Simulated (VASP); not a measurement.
# MnSe (rocksalt type) (Fm-3m) in VASP: further runs

The runs below take MnSe (rocksalt type) through single point, with r2SCAN.

Everything below comes from runs of VASP 6.6.1. Logs are shortened: lines on timing, memory, paths and dates and some standing lists are left out, and cuts for length are marked.

## 1. The cell of the first run

It takes space group Fm-3m (No. 225, cubic). The conventional cell has a = 5.465 Å, b = 5.465 Å, c = 5.465 Å, α = 90.00°, β = 90.00°, γ = 90.00°. Within 3.6 Å of Mn (site symmetry m-3m) lie 6 Se at 2.73 Å. Within 3.6 Å of Se (site symmetry m-3m) lie 6 Mn at 2.73 Å.

## 2. Single point, r2SCAN, collinear spin, ferromagnetic start

Contents of POSCAR:

```
MnSe
1.0
    0.0000000000      2.7323888332      2.7323888332
    2.7323888332      0.0000000000      2.7323888332
    2.7323888332      2.7323888332      0.0000000000
Mn Se
1 1
Direct
    0.0000000000      0.0000000000      0.0000000000
    0.5000000000      0.5000000000      0.5000000000
```

Contents of INCAR.step1:

```
SYSTEM = MnSe
ALGO     = Normal         ! electronic algorithm
EDIFF    = 1E-4           ! SCF threshold, eV
ENCUT    = 520            ! plane-wave cutoff, eV
GGA      = PE             ! functional
ISMEAR   = -1             ! smearing method
ISPIN    = 2              ! spin polarisation
LASPH    = .TRUE.         ! aspherical terms in the spheres
LCHARG   = .FALSE.        ! write CHGCAR
LMAXMIX  = 4              ! l up to which the mixer works
LREAL    = .FALSE.        ! projectors in reciprocal space
LWAVE    = .TRUE.         ! write WAVECAR
MAGMOM   = 3 0            ! initial moments
NBANDS   = 20             ! bands
NELM     = 150            ! most SCF steps
PREC     = Accurate       ! precision mode
SIGMA    = 0.05           ! smearing width, eV
```

Contents of INCAR.step2:

```
SYSTEM = MnSe
ALGO     = Normal         ! electronic algorithm
EDIFF    = 1E-6           ! SCF threshold, eV
ENCUT    = 520            ! plane-wave cutoff, eV
ISIF     = 2              ! what is computed and relaxed
ISMEAR   = -1             ! smearing method
ISPIN    = 2              ! spin polarisation
ISTART   = 1            
LASPH    = .TRUE.         ! aspherical terms in the spheres
LCHARG   = .FALSE.        ! write CHGCAR
LMAXMIX  = 4              ! l up to which the mixer works
LMIXTAU  = .TRUE.       
LORBIT   = 11             ! projections on sites
LREAL    = .FALSE.        ! projectors in reciprocal space
LWAVE    = .FALSE.        ! write WAVECAR
MAGMOM   = 3 0            ! initial moments
METAGGA  = R2SCAN         ! meta-GGA
NBANDS   = 20             ! bands
NELM     = 150            ! most SCF steps
PREC     = Accurate       ! precision mode
SIGMA    = 0.05           ! smearing width, eV
```

Contents of KPOINTS:

```
k-points
0
G
  14 14 14
  0 0 0
```

Potentials or basis: VASP PAW PBE potentials, release 64 (Mn_pv, Se).

Launch:

```console
$ cat potpaw_PBE.64/Mn_pv/POTCAR potpaw_PBE.64/Se/POTCAR > POTCAR
$ cp INCAR.step1 INCAR
$ mpirun -np 1 vasp_std > vasp.out
$ cp INCAR.step2 INCAR
$ mpirun -np 1 vasp_std > vasp.out
```

OUTCAR:

```text
SYSTEM = MnSe
   EDIFF = 1E-6
   ENCUT = 520
   ISIF = 2
   ISMEAR = -1
   ISPIN = 2
   ISTART = 1
   LASPH = .TRUE.
   LORBIT = 11
   LREAL = .FALSE.
   METAGGA = R2SCAN
   NELM = 150
   PREC = Accurate

 ion  position               nearest neighbor table
   1  0.000  0.000  0.000-   2 2.73   2 2.73   2 2.73   2 2.73   2 2.73   2 2.73
   2  0.500  0.500  0.500-   1 2.73   1 2.73   1 2.73   1 2.73   1 2.73   1 2.73

  LATTYP: Found a face centered cubic cell.
 ALAT       =     5.4647776664

  Lattice vectors:

 A1 = (   0.0000000000,   2.7323888332,   2.7323888332)
 A2 = (   2.7323888332,   0.0000000000,   2.7323888332)
 A3 = (   2.7323888332,   2.7323888332,   0.0000000000)

Analysis of symmetry for initial positions (statically):
=====================================================================
 Subroutine PRICEL returns:
 Original cell was already a primitive cell.

 Routine SETGRP: Setting up the symmetry group for a
 face centered cubic supercell.

 Subroutine GETGRP returns: Found 48 space group operations
 (whereof 48 operations were pure point group operations)
 out of a pool of 48 trial point group operations.

The static configuration has the point symmetry O_h .

Analysis of symmetry for dynamics (positions and initial velocities):
=====================================================================
 Subroutine PRICEL returns:
 Original cell was already a primitive cell.

 Routine SETGRP: Setting up the symmetry group for a
 face centered cubic supercell.

 Subroutine GETGRP returns: Found 48 space group operations
 (whereof 48 operations were pure point group operations)
 out of a pool of 48 trial point group operations.

The dynamic configuration has the point symmetry O_h .

Analysis of structural, dynamic, and magnetic symmetry:
=====================================================================
 Subroutine PRICEL returns:
 Original cell was already a primitive cell.

 Routine SETGRP: Setting up the symmetry group for a
 face centered cubic supercell.

 Subroutine GETGRP returns: Found 48 space group operations
 (whereof 48 operations were pure point group operations)
 out of a pool of 48 trial point group operations.

The overall configuration has the point symmetry O_h .

 Subroutine INISYM returns: Found 48 space group operations
 (whereof 48 operations are pure point group operations),
 and found     1 'primitive' translations

----------------------------------------------------------------------------------------

                                     Primitive cell
[... 114 lines left out ...]
  Thomas-Fermi vector in A             =   2.402005
   LORBIT       =     11    0 simple, 1 ext, 2 COOP (PROOUT), +10 PAW based schemes
   METAGGA = R2SCAN    functional components
   LHFCALC =     F    Hartree Fock is set to
   AEXX    =    0.0000 exact exchange contribution
   IVDW    =     0    specifies the selected vdW correction
   LEPSILON=     F    determine dielectric tensor
   LRPA    =     F    only Hartree local field effects (RPA)
 spin polarized calculation
  energy-cutoff  :      520.00
  volume of cell :       40.80
 maximum number of plane-waves:      1117
 NGX is ok and might be reduce to    30
   NGX = 15   NGY = 15   NGZ = 15

 number of electron      19.0000010 magnetization       4.9921752

 Free energy of the ion-electron system (eV)
  ---------------------------------------------------
  ext. energy  EPLUGINS =         0.00000000
  ---------------------------------------------------
  free energy    TOTEN  =       -30.85022551 eV

  energy without entropy =      -30.84912402  energy(sigma->0) =      -30.84967477

 E-fermi :   5.5627     XC(G=0): -10.8180

 val. band max:        5.5466760518   @ k =   0.4286   0.4286   0.0000
 cond. band min:       5.6523201160   @ k =   0.5000   0.4286   0.0000
 fundamental gap:      0.1056440643
 Fermi energy:         5.5626913759

 spin component 1

 k-point     1 :       0.0000    0.0000    0.0000
  band No.  band energies     occupation
      1     -47.9949      1.00000
      2     -47.9949      1.00000
      3     -47.9948      1.00000
      4      -9.4886      1.00000
      5       1.3015      1.00000
      6       1.3015      1.00000
[... 541 lines left out ...]
     19      17.5933      0.00000
     20      20.9800      0.00000

 [... further k-points ...]

 spin component 2

 k-point     1 :       0.0000    0.0000    0.0000
  band No.  band energies     occupation
      1     -41.7330      1.00000
      2     -41.7330      1.00000
      3     -41.7329      1.00000
      4      -9.2202      1.00000
      5       4.1555      1.00000
      6       4.1555      1.00000
[... 541 lines left out ...]
     19      19.0775      0.00000
     20      21.8547      0.00000

 [... further k-points ...]

------------------------ aborting loop because EDIFF is reached ----------------------------------------

  FORCE on cell =-STRESS in cart. coord.  units (eV):
  Direction    XX          YY          ZZ          XY          YZ          ZX
  --------------------------------------------------------------------------------------
  -------------------------------------------------------------------------------------
  Total        0.0755063      0.0755063      0.0755063      0.0000000      0.0000000      0.0000000
  in kB        2.9650800      2.9650800      2.9650800      0.0000000      0.0000000      0.0000000
  external PRESSURE =       2.9650800 kB  Pullay stress =       0.0000000 kB

 VOLUME and BASIS-vectors are now :
 -----------------------------------------------------------------------------
  energy-cutoff  :      520.00
  volume of cell :       40.80
      direct lattice vectors                 reciprocal lattice vectors
     0.000000000  2.732388833  2.732388833    -0.182990061  0.182990061  0.182990061
     2.732388833  0.000000000  2.732388833     0.182990061 -0.182990061  0.182990061
     2.732388833  2.732388833  0.000000000     0.182990061  0.182990061 -0.182990061

 POSITION                                       TOTAL-FORCE (eV/Angst)
 -----------------------------------------------------------------------------------
      0.00000      0.00000      0.00000        -0.000000     -0.000000      0.000000
      2.73239      2.73239      2.73239         0.000000      0.000000     -0.000000
 -----------------------------------------------------------------------------------
    total drift:                               -0.000000      0.000000      0.000000

  FREE ENERGIE OF THE ION-ELECTRON SYSTEM (eV)
  ---------------------------------------------------
  free  energy   TOTEN  =       -30.8502255137 eV

  energy  without entropy=      -30.8491240246  energy(sigma->0) =      -30.84967477

 total charge

# of ion       s       p       d       tot
------------------------------------------
    1        0.221   6.149   4.886  11.256
    2        1.436   2.504   0.025   3.965
--------------------------------------------------
tot          1.657   8.653   4.910  15.221

 magnetization (x)

# of ion       s       p       d       tot
------------------------------------------
    1        0.057   0.040   4.415   4.512
    2        0.026   0.087   0.015   0.127
--------------------------------------------------
tot          0.082   0.127   4.430   4.639
```

Run time: 21 min. Hardware: 1 thread of Intel Xeon 8259CL, shared host; peak memory 0.29 GiB.

Results:

```yaml
Free_energy: -30.8502 eV
Pressure: 0.3 GPa
Band_gap_on_the_k_mesh: 0.01 eV (least direct gap 1.62 eV)
Net_moment: 4.99 μB per cell
Site_moments: Mn +4.51; Se +0.13 μB
Valence_electrons_inside_the_program's_atomic_spheres: Mn 11.26; Se 3.96
```

Levels at points of the mesh, in eV from the valence-band top:
Spin up:
```tsv
k point	band 8	band 9	band 10	band 11	band 12	band 13	band 14	band 15	band 16	band 17
(0.00, 0.00, 0.00)	-4.12	-4.12	-1.59	-1.59	-1.59	1.37	8.52	8.52	8.52	10.06
(0.50, 0.00, 0.00)	-3.85	-3.85	-3.45	0.00	0.00	2.86	5.24	5.24	8.03	11.83
(0.50, 0.50, 0.00)	-3.75	-3.75	-3.34	-3.34	-3.33	0.35	5.14	10.93	11.67	11.67
```
Spin down:
```csv
k point,band 3,band 4,band 5,band 6,band 7,band 8,band 9,band 10,band 11,band 12
"(0.00, 0.00, 0.00)",-47.22,-14.71,-1.34,-1.34,-1.34,1.05,1.05,1.09,1.09,1.09
"(0.50, 0.00, 0.00)",-47.22,-13.57,-6.20,-2.96,-2.96,1.98,1.98,2.14,3.61,3.78
"(0.50, 0.50, 0.00)",-47.23,-13.38,-5.44,-3.02,-3.02,0.01,1.45,2.02,2.23,2.23
```

Caveat: the smearing spreads over this small gap; the PAW data sets were made with another functional, which shifts forces and pressure a little; a cell with one magnetic atom can't hold antiferromagnetic order, which such compounds often take.

## 3. Single point, r2SCAN, collinear spin, ferromagnetic start

This run uses another cell than the first one, of 20.44 Å³/atom.

Contents of POSCAR:

```
MnSe
1.0
    0.0000000000      2.7342128583      2.7342128583
    2.7342128583      0.0000000000      2.7342128583
    2.7342128583      2.7342128583      0.0000000000
Mn Se
1 1
Direct
    0.0000000000      0.0000000000      0.0000000000
    0.5000000000      0.5000000000      0.5000000000
```

Contents of INCAR.step1:

```
SYSTEM = MnSe
  ALGO = Normal
  EDIFF = 1E-4
  ENCUT = 520
  GGA = PE
  ISMEAR = -1
  ISPIN = 2
  LASPH = .True.
  LCHARG = .False.
  LMAXMIX = 4
  LREAL = .False.
  LWAVE = .True.
  MAGMOM = 3 0
  NBANDS = 20
  NELM = 150
  PREC = Accurate
  SIGMA = 0.05
```

Contents of INCAR.step2:

```
SYSTEM = MnSe
  ALGO = Normal
  EDIFF = 1E-6
  ENCUT = 520
  ISIF = 2
  ISMEAR = -1
  ISPIN = 2
  ISTART = 1
  LASPH = .True.
  LCHARG = .True.
  LELF = .True.
  LMAXMIX = 4
  LMIXTAU = .True.
  LORBIT = 11
  LREAL = .False.
  LVHAR = .True.
  LWAVE = .False.
  MAGMOM = 3 0
  METAGGA = R2SCAN
  NBANDS = 20
  NELM = 150
  PREC = Accurate
  SIGMA = 0.05
```

Contents of KPOINTS:

```
k-points
0
Gamma
  14 14 14
  0 0 0
```

Potentials or basis: VASP PAW PBE potentials, release 64 (Mn_pv, Se).

Launch:

```console
$ cat potpaw_PBE.64/Mn_pv/POTCAR potpaw_PBE.64/Se/POTCAR > POTCAR
$ cp INCAR.step1 INCAR
$ mpirun -np 1 vasp_std > vasp.out
$ cp INCAR.step2 INCAR
$ mpirun -np 1 vasp_std > vasp.out
```

OUTCAR:

```text
SYSTEM = MnSe
   EDIFF = 1E-6
   ENCUT = 520
   ISIF = 2
   ISMEAR = -1
   ISPIN = 2
   ISTART = 1
   LASPH = .True.
   LORBIT = 11
   LREAL = .False.
   METAGGA = R2SCAN
   NELM = 150
   PREC = Accurate

 ion  position               nearest neighbor table
   1  0.000  0.000  0.000-   2 2.73   2 2.73   2 2.73   2 2.73   2 2.73   2 2.73
   2  0.500  0.500  0.500-   1 2.73   1 2.73   1 2.73   1 2.73   1 2.73   1 2.73

  LATTYP: Found a face centered cubic cell.
 ALAT       =     5.4684257166

  Lattice vectors:

 A1 = (   0.0000000000,   2.7342128583,   2.7342128583)
 A2 = (   2.7342128583,   0.0000000000,   2.7342128583)
 A3 = (   2.7342128583,   2.7342128583,   0.0000000000)
[... 1319 lines left out ...]
 -----------------------------------------------------------------------------
  energy-cutoff  :      520.00
  volume of cell :       40.88
      direct lattice vectors                 reciprocal lattice vectors
     0.000000000  2.734212858  2.734212858    -0.182867986  0.182867986  0.182867986
     2.734212858  0.000000000  2.734212858     0.182867986 -0.182867986  0.182867986
     2.734212858  2.734212858  0.000000000     0.182867986  0.182867986 -0.182867986

 POSITION                                       TOTAL-FORCE (eV/Angst)
 -----------------------------------------------------------------------------------
      0.00000      0.00000      0.00000        -0.000000      0.000000      0.000000
      2.73421      2.73421      2.73421         0.000000     -0.000000      0.000000
 -----------------------------------------------------------------------------------
    total drift:                               -0.000000      0.000000      0.000000

  FREE ENERGIE OF THE ION-ELECTRON SYSTEM (eV)
  ---------------------------------------------------
  free  energy   TOTEN  =       -30.8503342840 eV

  energy  without entropy=      -30.8493000609  energy(sigma->0) =      -30.84981717

 total charge

# of ion       s       p       d       tot
------------------------------------------
    1        0.220   6.149   4.885  11.254
    2        1.436   2.503   0.024   3.964
--------------------------------------------------
tot          1.656   8.652   4.910  15.218

 magnetization (x)

# of ion       s       p       d       tot
------------------------------------------
    1        0.057   0.040   4.417   4.513
    2        0.025   0.087   0.015   0.127
--------------------------------------------------
tot          0.082   0.126   4.431   4.640
```

OSZICAR.step1:

```text
N       E                     dE             d eps       ncg     rms          rms(c)
DAV:   1     0.149809719152E+03    0.14981E+03   -0.10274E+04  8376   0.972E+02
DAV:   2    -0.641604586984E+01   -0.15623E+03   -0.14767E+03  8644   0.274E+02
DAV:   3    -0.136586380368E+02   -0.72426E+01   -0.71564E+01  9852   0.643E+01
DAV:   4    -0.137351371467E+02   -0.76499E-01   -0.76465E-01  9236   0.675E+00
DAV:   5    -0.137361574583E+02   -0.10203E-02   -0.10203E-02  9412   0.794E-01    0.112E+01
DAV:   6    -0.133663753980E+02    0.36978E+00   -0.66187E+00  9200   0.285E+01    0.108E+01
DAV:   7    -0.131656912813E+02    0.20068E+00   -0.86719E-01  9028   0.131E+01    0.534E+00
DAV:   8    -0.131669768372E+02   -0.12856E-02   -0.37872E-02  9076   0.157E+00    0.287E+00
DAV:   9    -0.131584510171E+02    0.85258E-02   -0.28726E-02  8860   0.151E+00    0.638E-01
DAV:  10    -0.131605872647E+02   -0.21362E-02   -0.72452E-03  8708   0.743E-01    0.240E-01
DAV:  11    -0.131608003253E+02   -0.21306E-03   -0.96915E-04  9004   0.234E-01    0.108E-01
DAV:  12    -0.131608730570E+02   -0.72732E-04   -0.17113E-04  8208   0.108E-01
   1 F= -.13160873E+02 E0= -.13156787E+02  d E =-.817200E-02  mag=     4.7372
```

Wall time 20 min (1 thread of Intel Xeon 8259CL, shared host); peak memory 0.29 GiB.

What came out:

- Free energy: -30.8503 eV
- Pressure: 0.2 GPa
- Band gap on the k mesh: 0.02 eV (least direct gap 1.63 eV)
- Net moment: 4.99 μB per cell
- Site moments: Mn +4.51; Se +0.13 μB
- Valence electrons inside the program's atomic spheres: Mn 11.25; Se 3.96

Levels at points of the mesh, in eV from the valence-band top:
Spin up:
| k point | band 8 | band 9 | band 10 | band 11 | band 12 | band 13 | band 14 | band 15 | band 16 | band 17 |
| --- | --- | --- | --- | --- | --- | --- | --- | --- | --- | --- |
| (0.00, 0.00, 0.00) | -4.12 | -4.12 | -1.58 | -1.58 | -1.58 | 1.36 | 8.52 | 8.52 | 8.52 | 10.07 |
| (0.50, 0.00, 0.00) | -3.84 | -3.84 | -3.45 | 0.00 | 0.00 | 2.87 | 5.24 | 5.24 | 8.02 | 11.82 |
| (0.50, 0.50, 0.00) | -3.75 | -3.75 | -3.33 | -3.32 | -3.32 | 0.36 | 5.15 | 10.91 | 11.66 | 11.66 |
Spin down:
```
           k point  band 3  band 4  band 5  band 6  band 7  band 8  band 9  band 10  band 11  band 12
(0.00, 0.00, 0.00)  -47.22  -14.69   -1.33   -1.33   -1.33    1.06    1.06     1.10     1.10     1.10
(0.50, 0.00, 0.00)  -47.22  -13.56   -6.18   -2.95   -2.95    1.99    1.99     2.14     3.62     3.78
(0.50, 0.50, 0.00)  -47.22  -13.37   -5.43   -3.01   -3.01    0.02    1.46     2.02     2.24     2.24
```

Caveat: the smearing spreads over this small gap; the PAW data sets were made with another functional, which shifts forces and pressure a little; a cell with one magnetic atom can't hold antiferromagnetic order, which such compounds often take.

The gap in the log of VASP goes by the Fermi energy; the results here count the filled bands.